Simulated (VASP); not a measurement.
OSZICAR of a VASP run on Cu₃Au (L1_2):

OSZICAR:
```
       N       E                     dE             d eps       ncg     rms          rms(c)
DAV:   1     0.368629883694E+03    0.36863E+03   -0.20770E+04  1876   0.277E+03
DAV:   2     0.279293047258E+02   -0.34070E+03   -0.33070E+03  1824   0.447E+02
DAV:   3    -0.634844498132E+01   -0.34278E+02   -0.32337E+02  2224   0.181E+02
DAV:   4    -0.748765480318E+01   -0.11392E+01   -0.11322E+01  2534   0.370E+01
DAV:   5    -0.749944481779E+01   -0.11790E-01   -0.11780E-01  2664   0.323E+00    0.160E+01
DAV:   6    -0.582004833267E+01    0.16794E+01   -0.25255E+01  2044   0.114E+02    0.704E+00
DAV:   7    -0.485791172479E+01    0.96214E+00   -0.64759E+00  2260   0.833E+01    0.521E+00
DAV:   8    -0.483118910039E+01    0.26723E-01   -0.40032E-01  2676   0.910E+00    0.330E+00
DAV:   9    -0.482600330383E+01    0.51858E-02   -0.24841E-01  2796   0.122E+01    0.175E+00
DAV:  10    -0.480392757436E+01    0.22076E-01   -0.11036E-01  2958   0.892E+00    0.164E-01
DAV:  11    -0.480464784915E+01   -0.72027E-03   -0.99786E-03  2548   0.113E+00    0.195E-01
DAV:  12    -0.480449696701E+01    0.15088E-03   -0.35643E-04  2768   0.252E-01    0.547E-02
DAV:  13    -0.480447806975E+01    0.18897E-04   -0.14327E-04  2662   0.125E-01    0.920E-03
DAV:  14    -0.480447798341E+01    0.86337E-07   -0.77583E-06  2038   0.320E-02    0.312E-03
DAV:  15    -0.480447793626E+01    0.47148E-07   -0.97500E-08  1142   0.356E-03
   1 F= -.48044779E+01 E0= -.48038996E+01  d E =-.173488E-02
```

Which electronic solver shows in the log?

It is blocked Davidson (ALGO = Normal, or the opening steps of other solvers). The INCAR had ALGO = Normal.

Can the final energy be trusted as converged?

The calculation finished and met its thresholds. It stopped with EDIFF = 1E-7, NELM = 100 (rev-vdW-DF2, plane waves, VASP's PBE PAW potentials (set 64)).

The compound is Cu3Au in the L1_2 structure. This cell is one point of a volume scan, at 0.97 of the reference volume.
